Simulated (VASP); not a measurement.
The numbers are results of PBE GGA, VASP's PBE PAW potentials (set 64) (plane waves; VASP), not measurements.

Input for VASP

**KPOINTS**
```
Automatic mesh
0
Gamma
1 1 1
0 0 0
```

### INCAR
```
ALGO = Fast
EDIFF = 1E-5
EDIFFG = -0.03
ENCUT = 400
GGA = PE
IBRION = 2
ISIF = 2
ISMEAR = 0
ISYM = 0
LASPH = .True.
LCHARG = .False.
LMAXMIX = 4
LREAL = Auto
LWAVE = .True.
NELECT = 292.0
NELM = 100
NELMIN = 4
NSW = 60
PREC = Normal
SIGMA = 0.05
SYSTEM = Ga36N35O
```

### POSCAR
```
Ga36N35O
1
    4.8683178927    -8.4321738171     0.0000000000
    4.8683178927     8.4321738171     0.0000000000
    0.0000000000     0.0000000000    10.5562839806
Ga N O
36 35 1
Direct
  0.2222220000   0.1111110000   0.2500000000
  0.1111110000   0.2222220000   0.0000000000
  0.2222220000   0.1111110000   0.7500000000
  0.1111110000   0.2222220000   0.5000000000
  0.2222220000   0.4444440000   0.2500000000
  0.1111110000   0.5555560000   0.0000000000
  0.2222220000   0.4444440000   0.7500000000
  0.1111110000   0.5555560000   0.5000000000
  0.2222220000   0.7777780000   0.2500000000
  0.1111110000   0.8888890000   0.0000000000
  0.2222220000   0.7777780000   0.7500000000
  0.1111110000   0.8888890000   0.5000000000
  0.5555560000   0.1111110000   0.2500000000
  0.4444440000   0.2222220000   0.0000000000
  0.5555560000   0.1111110000   0.7500000000
  0.4398540000   0.2203680000   0.5044820000
  0.5571430000   0.4459850000   0.2461240000
  0.4444440000   0.5555560000   0.0000000000
  0.5555560000   0.4444440000   0.7500000000
  0.4408870000   0.5486690000   0.4999970000
  0.5555560000   0.7777780000   0.2500000000
  0.4444440000   0.8888890000   0.0000000000
  0.5555560000   0.7777780000   0.7500000000
  0.4444440000   0.8888890000   0.5000000000
  0.8888890000   0.1111110000   0.2500000000
  0.7777780000   0.2222220000   0.0000000000
  0.8888890000   0.1111110000   0.7500000000
  0.7777780000   0.2222220000   0.5000000000
  0.8888890000   0.4444440000   0.2500000000
  0.7777780000   0.5555560000   0.0000000000
  0.8888890000   0.4444440000   0.7500000000
  0.7834170000   0.5577960000   0.5017320000
  0.8888890000   0.7777780000   0.2500000000
  0.7777780000   0.8888890000   0.0000000000
  0.8888890000   0.7777780000   0.7500000000
  0.7777780000   0.8888890000   0.5000000000
  0.2182470000   0.1085630000   0.4372870000
  0.1111110000   0.2222220000   0.1885000000
  0.2222220000   0.1111110000   0.9385000000
  0.1111110000   0.2222220000   0.6885000000
  0.2181940000   0.4424130000   0.4413840000
  0.1111110000   0.5555560000   0.1885000000
  0.2222220000   0.4444440000   0.9385000000
  0.1111110000   0.5555560000   0.6885000000
  0.2222220000   0.7777780000   0.4385000000
  0.1111110000   0.8888890000   0.1885000000
  0.2222220000   0.7777780000   0.9385000000
  0.1111110000   0.8888890000   0.6885000000
  0.5504540000   0.1084560000   0.4393280000
  0.4420400000   0.2202410000   0.1914730000
  0.5555560000   0.1111110000   0.9385000000
  0.4438350000   0.2176940000   0.6847170000
  0.4459240000   0.5541460000   0.1876730000
  0.5555560000   0.4444440000   0.9385000000
  0.4420270000   0.5538220000   0.6897780000
  0.5533160000   0.7744600000   0.4406690000
  0.4444440000   0.8888890000   0.1885000000
  0.5555560000   0.7777780000   0.9385000000
  0.4444440000   0.8888890000   0.6885000000
  0.8888890000   0.1111110000   0.4385000000
  0.7777780000   0.2222220000   0.1885000000
  0.8888890000   0.1111110000   0.9385000000
  0.7777780000   0.2222220000   0.6885000000
  0.8917550000   0.4504960000   0.4378200000
  0.7795290000   0.5531190000   0.1930920000
  0.8888890000   0.4444440000   0.9385000000
  0.7794330000   0.5603620000   0.6876710000
  0.8907020000   0.7818900000   0.4348710000
  0.7777780000   0.8888890000   0.1885000000
  0.8888890000   0.7777780000   0.9385000000
  0.7777780000   0.8888890000   0.6885000000
  0.5580270000   0.4449200000   0.4424060000
```

POTCAR, in this order: Ga N O (PBE.64 set). Program: vasp_gam.

Output of the run:

**OSZICAR**
```
...
DAV:   1    -0.416409634927E+03   -0.22341E-02   -0.18892E+00   368   0.344E+00    0.240E-01
RMM:   2    -0.416412572792E+03   -0.29379E-02   -0.35149E-02   368   0.398E-01    0.952E-02
RMM:   3    -0.416412926095E+03   -0.35330E-03   -0.50873E-03   405   0.143E-01    0.703E-02
RMM:   4    -0.416412838507E+03    0.87588E-04   -0.64825E-04   372   0.564E-02    0.224E-02
RMM:   5    -0.416412847728E+03   -0.92202E-05   -0.18034E-04   399   0.260E-02    0.104E-02
RMM:   6    -0.416412848418E+03   -0.68991E-06   -0.33208E-05   258   0.116E-02
  48 F= -.41641285E+03 E0= -.41641285E+03  d E =-.544751E-02
       N       E                     dE             d eps       ncg     rms          rms(c)
DAV:   1    -0.416410121610E+03    0.27261E-02   -0.26919E+00   368   0.411E+00    0.287E-01
RMM:   2    -0.416414307507E+03   -0.41859E-02   -0.50165E-02   368   0.476E-01    0.114E-01
RMM:   3    -0.416414811036E+03   -0.50353E-03   -0.72653E-03   405   0.171E-01    0.842E-02
RMM:   4    -0.416414686038E+03    0.12500E-03   -0.92601E-04   372   0.674E-02    0.269E-02
RMM:   5    -0.416414699342E+03   -0.13304E-04   -0.25882E-04   403   0.311E-02    0.124E-02
RMM:   6    -0.416414700402E+03   -0.10599E-05   -0.48535E-05   288   0.139E-02
  49 F= -.41641470E+03 E0= -.41641470E+03  d E =-.729949E-02
       N       E                     dE             d eps       ncg     rms          rms(c)
DAV:   1    -0.416417489171E+03   -0.27898E-02   -0.99604E-01   392   0.251E+00    0.185E-01
RMM:   2    -0.416419112434E+03   -0.16233E-02   -0.19352E-02   368   0.297E-01    0.745E-02
RMM:   3    -0.416419269136E+03   -0.15670E-03   -0.27472E-03   403   0.107E-01    0.521E-02
RMM:   4    -0.416419218179E+03    0.50956E-04   -0.39048E-04   372   0.434E-02    0.140E-02
RMM:   5    -0.416419224657E+03   -0.64781E-05   -0.95125E-05   354   0.191E-02
  50 F= -.41641922E+03 E0= -.41641922E+03  d E =-.452426E-02
       N       E                     dE             d eps       ncg     rms          rms(c)
DAV:   1    -0.416419288027E+03   -0.69848E-04   -0.64206E-01   376   0.202E+00    0.149E-01
RMM:   2    -0.416420348386E+03   -0.10604E-02   -0.12615E-02   368   0.240E-01    0.608E-02
RMM:   3    -0.416420450231E+03   -0.10185E-03   -0.17976E-03   403   0.868E-02    0.426E-02
RMM:   4    -0.416420416891E+03    0.33340E-04   -0.26179E-04   374   0.355E-02    0.113E-02
RMM:   5    -0.416420420891E+03   -0.39998E-05   -0.59328E-05   295   0.154E-02
  51 F= -.41642042E+03 E0= -.41642042E+03  d E =-.572049E-02
       N       E                     dE             d eps       ncg     rms          rms(c)
DAV:   1    -0.416422825505E+03   -0.24086E-02   -0.83602E-01   368   0.230E+00    0.164E-01
RMM:   2    -0.416424017695E+03   -0.11922E-02   -0.15039E-02   368   0.268E-01    0.691E-02
RMM:   3    -0.416424153521E+03   -0.13583E-03   -0.23592E-03   403   0.984E-02    0.497E-02
RMM:   4    -0.416424106973E+03    0.46547E-04   -0.33580E-04   371   0.406E-02    0.147E-02
RMM:   5    -0.416424111554E+03   -0.45809E-05   -0.82866E-05   340   0.182E-02
  52 F= -.41642411E+03 E0= -.41642411E+03  d E =-.369066E-02
       N       E                     dE             d eps       ncg     rms          rms(c)
DAV:   1    -0.416424479717E+03   -0.37274E-03   -0.26911E-01   400   0.131E+00    0.938E-02
RMM:   2    -0.416424874039E+03   -0.39432E-03   -0.49282E-03   368   0.153E-01    0.402E-02
RMM:   3    -0.416424920072E+03   -0.46033E-04   -0.78583E-04   407   0.566E-02    0.291E-02
RMM:   4    -0.416424904927E+03    0.15145E-04   -0.11388E-04   370   0.235E-02    0.853E-03
RMM:   5    -0.416424905959E+03   -0.10318E-05   -0.22558E-05   236   0.103E-02
  53 F= -.41642491E+03 E0= -.41642491E+03  d E =-.448507E-02
       N       E                     dE             d eps       ncg     rms          rms(c)
DAV:   1    -0.416424909228E+03   -0.43004E-05   -0.24104E-02   432   0.391E-01    0.284E-02
RMM:   2    -0.416424946249E+03   -0.37021E-04   -0.45356E-04   368   0.466E-02    0.122E-02
RMM:   3    -0.416424950715E+03   -0.44655E-05   -0.72650E-05   306   0.173E-02    0.880E-03
RMM:   4    -0.416424949512E+03    0.12027E-05   -0.10707E-05   222   0.736E-03
  54 F= -.41642495E+03 E0= -.41642495E+03  d E =-.452862E-02
       N       E                     dE             d eps       ncg     rms          rms(c)
DAV:   1    -0.416426235677E+03   -0.12850E-02   -0.65964E-01   376   0.205E+00    0.151E-01
RMM:   2    -0.416427211028E+03   -0.97535E-03   -0.12238E-02   368   0.242E-01    0.642E-02
RMM:   3    -0.416427313397E+03   -0.10237E-03   -0.18751E-03   404   0.882E-02    0.443E-02
RMM:   4    -0.416427277525E+03    0.35872E-04   -0.25745E-04   370   0.359E-02    0.133E-02
RMM:   5    -0.416427281102E+03   -0.35774E-05   -0.65526E-05   303   0.161E-02
  55 F= -.41642728E+03 E0= -.41642728E+03  d E =-.233159E-02
       N       E                     dE             d eps       ncg     rms          rms(c)
DAV:   1    -0.416427315788E+03   -0.38263E-04   -0.21683E-01   376   0.118E+00    0.873E-02
RMM:   2    -0.416427647001E+03   -0.33121E-03   -0.41032E-03   368   0.140E-01    0.376E-02
RMM:   3    -0.416427683256E+03   -0.36256E-04   -0.64019E-04   407   0.514E-02    0.263E-02
RMM:   4    -0.416427671398E+03    0.11859E-04   -0.88545E-05   366   0.211E-02    0.775E-03
RMM:   5    -0.416427672272E+03   -0.87445E-06   -0.18243E-05   230   0.927E-03
  56 F= -.41642767E+03 E0= -.41642767E+03  d E =-.272276E-02
       N       E                     dE             d eps       ncg     rms          rms(c)
DAV:   1    -0.416428448546E+03   -0.77715E-03   -0.62030E-01   376   0.199E+00    0.141E-01
RMM:   2    -0.416429369004E+03   -0.92046E-03   -0.11329E-02   368   0.231E-01    0.585E-02
RMM:   3    -0.416429474607E+03   -0.10560E-03   -0.17687E-03   407   0.849E-02    0.413E-02
RMM:   4    -0.416429444702E+03    0.29905E-04   -0.22931E-04   373   0.338E-02    0.126E-02
RMM:   5    -0.416429447518E+03   -0.28154E-05   -0.54698E-05   286   0.152E-02
  57 F= -.41642945E+03 E0= -.41642945E+03  d E =-.177525E-02
       N       E                     dE             d eps       ncg     rms          rms(c)
DAV:   1    -0.416429367663E+03    0.77039E-04   -0.25146E-01   376   0.127E+00    0.904E-02
RMM:   2    -0.416429748295E+03   -0.38063E-03   -0.46525E-03   368   0.148E-01    0.379E-02
RMM:   3    -0.416429793117E+03   -0.44822E-04   -0.73613E-04   408   0.547E-02    0.269E-02
RMM:   4    -0.416429780901E+03    0.12216E-04   -0.95963E-05   370   0.219E-02    0.810E-03
RMM:   5    -0.416429781850E+03   -0.94944E-06   -0.19618E-05   230   0.975E-03
  58 F= -.41642978E+03 E0= -.41642978E+03  d E =-.210958E-02
       N       E                     dE             d eps       ncg     rms          rms(c)
DAV:   1    -0.416430125132E+03   -0.34423E-03   -0.50382E-01   368   0.180E+00    0.133E-01
RMM:   2    -0.416430945738E+03   -0.82061E-03   -0.97732E-03   368   0.213E-01    0.554E-02
RMM:   3    -0.416431037833E+03   -0.92095E-04   -0.15258E-03   406   0.781E-02    0.388E-02
RMM:   4    -0.416431007843E+03    0.29990E-04   -0.20271E-04   374   0.319E-02    0.112E-02
RMM:   5    -0.416431009984E+03   -0.21411E-05   -0.45576E-05   272   0.142E-02
  59 F= -.41643101E+03 E0= -.41643101E+03  d E =-.122813E-02
       N       E                     dE             d eps       ncg     rms          rms(c)
DAV:   1    -0.416431012255E+03   -0.44116E-05   -0.18420E-03   456   0.109E-01    0.907E-03
RMM:   2    -0.416431016260E+03   -0.40049E-05   -0.44414E-05   274   0.148E-02    0.440E-03
RMM:   3    -0.416431016633E+03   -0.37339E-06   -0.64804E-06   213   0.570E-03    0.299E-03
RMM:   4    -0.416431016624E+03    0.87930E-08   -0.15492E-06   163   0.260E-03
  60 F= -.41643102E+03 E0= -.41643102E+03  d E =-.123477E-02
```

### OUTCAR
```
------------------------ aborting loop because EDIFF is reached ----------------------------------------
  FORCE on cell =-STRESS in cart. coord.  units (eV):
  Direction    XX          YY          ZZ          XY          YZ          ZX
  --------------------------------------------------------------------------------------
  Total       29.2606987     31.6164406     26.2479651     -2.1097499      1.6254444     -0.2401829
  in kB       54.0923357     58.4472414     48.5228925     -3.9001564      3.0048525     -0.4440103
  external PRESSURE =      53.6874899 kB  Pullay stress =       0.0000000 kB
  volume of cell :      866.68
      direct lattice vectors                 reciprocal lattice vectors
     4.868317893 -8.432173817  0.000000000     0.102704879 -0.059296690  0.000000000
     4.868317893  8.432173817  0.000000000     0.102704879  0.059296690  0.000000000
     0.000000000  0.000000000 10.556283981     0.000000000  0.000000000  0.094730305
  FREE ENERGIE OF THE ION-ELECTRON SYSTEM (eV)
  ---------------------------------------------------
  free  energy   TOTEN  =      -416.4310166245 eV

  energy  without entropy=     -416.4310166245  energy(sigma->0) =     -416.43101662
```
(Selected blocks of OUTCAR.)

CONTCAR:
```
Ga36N35O
   1.00000000000000
     4.8683178927000004   -8.4321738171000007    0.0000000000000000
     4.8683178927000004    8.4321738171000007    0.0000000000000000
     0.0000000000000000    0.0000000000000000   10.5562839805999999
  Ga              N               O
    36    35     1
Direct
     0.2208541829911665    0.1124093675718547    0.2496583650273253
     0.1090296746525898    0.2229720805556651    0.0018692283923677
     0.2204576503096429    0.1128566713695803    0.7485661392222547
     0.1081448122352467    0.2236308605326733    0.5004278705770643
     0.2226260805631973    0.4451287973413428    0.2544343786427170
     0.1102120135770100    0.5566728425713906    0.0026066486724954
     0.2190461437114982    0.4454972302039577    0.7538803083506589
     0.1165853044375372    0.5583017164380367    0.5032792127079860
     0.2216636924460606    0.7781354492861841    0.2510590315640802
     0.1099689968930104    0.8907323984377334    0.9998480567364819
     0.2207628047356133    0.7795348457210557    0.7517268492131591
     0.1115517193662752    0.8907431018396319    0.4995574481105639
     0.5530357341793097    0.1127666545963482    0.2561727959103386
     0.4422145307941474    0.2206658457457356    0.9967403501778328
     0.5542317345070310    0.1122240548768748    0.7490268315220748
     0.4458481163872155    0.2350540159571395    0.4989155518532827
     0.5613144115441757    0.4424057854448492    0.2332164496243762
     0.4440671583886649    0.5561579365206735    0.0009684130458605
     0.5520646111380324    0.4473170720083343    0.7494491601740774
     0.4475505514413422    0.5353440224867178    0.5061129802298436
     0.5535255166614186    0.7757804097716906    0.2557390251808896
     0.4437210112825079    0.8903338656496225    0.0036137886052373
     0.5529357805441104    0.7798428431548233    0.7533750059865191
     0.4423667319257211    0.8846540638396491    0.5023157884635109
     0.8860991325055275    0.1118585211050042    0.2514077323076791
     0.7756023490005317    0.2240945483666646    0.0020230491745895
     0.8866298295223796    0.1120479445889285    0.7509618895377657
     0.7745449162193880    0.2224652776115841    0.4989512836061433
     0.8878857349213870    0.4461835927709092    0.2539467401559557
     0.7807981706007253    0.5589159809971371    0.9952552705633191
     0.8873808972151781    0.4446662906807392    0.7490371460878634
     0.7835905396503264    0.5553593680847785    0.4982465390617482
     0.8887767166574717    0.7794619845796729    0.2490571155822948
     0.7764809591056974    0.8903476103374747    0.0018506129559601
     0.8872390313006182    0.7796188009812152    0.7479077836916346
     0.7716763175078679    0.8854222446196791    0.5008882251082571
     0.2205353411821974    0.1128957035799619    0.4381410122614945
     0.1089012564013181    0.2229895913912555    0.1898478048554448
     0.2197387148076843    0.1122709471326923    0.9366547914855737
     0.1085281354141117    0.2235427652431231    0.6891647642399940
     0.2199593263403457    0.4449074845616205    0.4414095445782232
     0.1114886479047472    0.5555941442538563    0.1901525648948985
     0.2208529252635169    0.4449398399591614    0.9421294955427635
     0.1101462100102752    0.5578225731671947    0.6915032122789294
     0.2210091152334041    0.7788018563536812    0.4392305200198361
     0.1108272087770044    0.8903051732438303    0.1883228925450757
     0.2212284026494166    0.7792304205011561    0.9402133759697188
     0.1097943491664430    0.8902476995719277    0.6876324497387194
     0.5492422779640594    0.1047042294512138    0.4440640374129869
     0.4395714500667824    0.2172936438463715    0.1828626417316830
     0.5544962214928268    0.1109125641444829    0.9374978468451333
     0.4438294329749516    0.2239401778660453    0.6891635771525461
     0.4455432520859226    0.5539473447211317    0.1905317765693630
     0.5559468452708005    0.4453134246938364    0.9390339208823546
     0.4393108535847765    0.5598126534172025    0.6995163371093228
     0.5494693914323064    0.7698793285770242    0.4432315645492754
     0.4447117449093852    0.8891938634325047    0.1916596816453555
     0.5545743116050125    0.7791869963320716    0.9420097038834241
     0.4420574974489605    0.8897316878017290    0.6908383047173352
     0.8847688893210198    0.1084480683980304    0.4393571018384020
     0.7750305332560790    0.2238850745116992    0.1906123406006213
     0.8867340339306368    0.1125739591828459    0.9398684121802393
     0.7762681583423227    0.2230468470143768    0.6878470391306453
     0.8998766434454750    0.4467021057636714    0.4417414283298782
     0.7856764082446355    0.5618632087605649    0.1804836876355259
     0.8892986807621666    0.4450100416846986    0.9368757182143517
     0.7755860933563046    0.5557662773751624    0.6867970501742831
     0.8872226752206263    0.7776220794178103    0.4381030060078321
     0.7756898187317066    0.8892384778358705    0.1900559499357105
     0.8885295880335091    0.7811969856069729    0.9357161134874219
     0.7749992514271107    0.8898393913573009    0.6891652157906899
     0.6184127550225388    0.3955832732025580    0.3924760499406846
```

File stdout:
```
...
DAV:   1    -0.416427315788E+03   -0.38263E-04   -0.21683E-01   376   0.118E+00    0.873E-02
RMM:   2    -0.416427647001E+03   -0.33121E-03   -0.41032E-03   368   0.140E-01    0.376E-02
RMM:   3    -0.416427683256E+03   -0.36256E-04   -0.64019E-04   407   0.514E-02    0.263E-02
RMM:   4    -0.416427671398E+03    0.11859E-04   -0.88545E-05   366   0.211E-02    0.775E-03
RMM:   5    -0.416427672272E+03   -0.87445E-06   -0.18243E-05   230   0.927E-03
  56 F= -.41642767E+03 E0= -.41642767E+03  d E =-.272276E-02
 bond charge predicted
       N       E                     dE             d eps       ncg     rms          rms(c)
DAV:   1    -0.416428448546E+03   -0.77715E-03   -0.62030E-01   376   0.199E+00    0.141E-01
RMM:   2    -0.416429369004E+03   -0.92046E-03   -0.11329E-02   368   0.231E-01    0.585E-02
RMM:   3    -0.416429474607E+03   -0.10560E-03   -0.17687E-03   407   0.849E-02    0.413E-02
RMM:   4    -0.416429444702E+03    0.29905E-04   -0.22931E-04   373   0.338E-02    0.126E-02
RMM:   5    -0.416429447518E+03   -0.28154E-05   -0.54698E-05   286   0.152E-02
  57 F= -.41642945E+03 E0= -.41642945E+03  d E =-.177525E-02
 trial-energy change:   -0.001775  1 .order   -0.001790   -0.002578   -0.001002
 bond charge predicted
       N       E                     dE             d eps       ncg     rms          rms(c)
DAV:   1    -0.416429367663E+03    0.77039E-04   -0.25146E-01   376   0.127E+00    0.904E-02
RMM:   2    -0.416429748295E+03   -0.38063E-03   -0.46525E-03   368   0.148E-01    0.379E-02
RMM:   3    -0.416429793117E+03   -0.44822E-04   -0.73613E-04   408   0.547E-02    0.269E-02
RMM:   4    -0.416429780901E+03    0.12216E-04   -0.95963E-05   370   0.219E-02    0.810E-03
RMM:   5    -0.416429781850E+03   -0.94944E-06   -0.19618E-05   230   0.975E-03
  58 F= -.41642978E+03 E0= -.41642978E+03  d E =-.210958E-02
 bond charge predicted
       N       E                     dE             d eps       ncg     rms          rms(c)
DAV:   1    -0.416430125132E+03   -0.34423E-03   -0.50382E-01   368   0.180E+00    0.133E-01
RMM:   2    -0.416430945738E+03   -0.82061E-03   -0.97732E-03   368   0.213E-01    0.554E-02
RMM:   3    -0.416431037833E+03   -0.92095E-04   -0.15258E-03   406   0.781E-02    0.388E-02
RMM:   4    -0.416431007843E+03    0.29990E-04   -0.20271E-04   374   0.319E-02    0.112E-02
RMM:   5    -0.416431009984E+03   -0.21411E-05   -0.45576E-05   272   0.142E-02
  59 F= -.41643101E+03 E0= -.41643101E+03  d E =-.122813E-02
 trial-energy change:   -0.001228  1 .order   -0.001222   -0.002313   -0.000131
 bond charge predicted
       N       E                     dE             d eps       ncg     rms          rms(c)
DAV:   1    -0.416431012255E+03   -0.44116E-05   -0.18420E-03   456   0.109E-01    0.907E-03
RMM:   2    -0.416431016260E+03   -0.40049E-05   -0.44414E-05   274   0.148E-02    0.440E-03
RMM:   3    -0.416431016633E+03   -0.37339E-06   -0.64804E-06   213   0.570E-03    0.299E-03
RMM:   4    -0.416431016624E+03    0.87930E-08   -0.15492E-06   163   0.260E-03
  60 F= -.41643102E+03 E0= -.41643102E+03  d E =-.123477E-02
 writing wavefunctions
```

Convergence was not reached.

The run did not end as a converged relaxation. At this cut-off the stress carries a Pulay error, which pulls relaxed volumes low. The cell is charged, with a uniform compensating background. The supercell is sampled at Γ alone, which is coarse: total energies, pressure and levels can be off, energies of defects by several tenths of an eV.

The cell is a supercell with a defect, built from GaN (wurtzite): O_N, charge -3. The run is not spin-polarised, so no state with unpaired spins was tried.
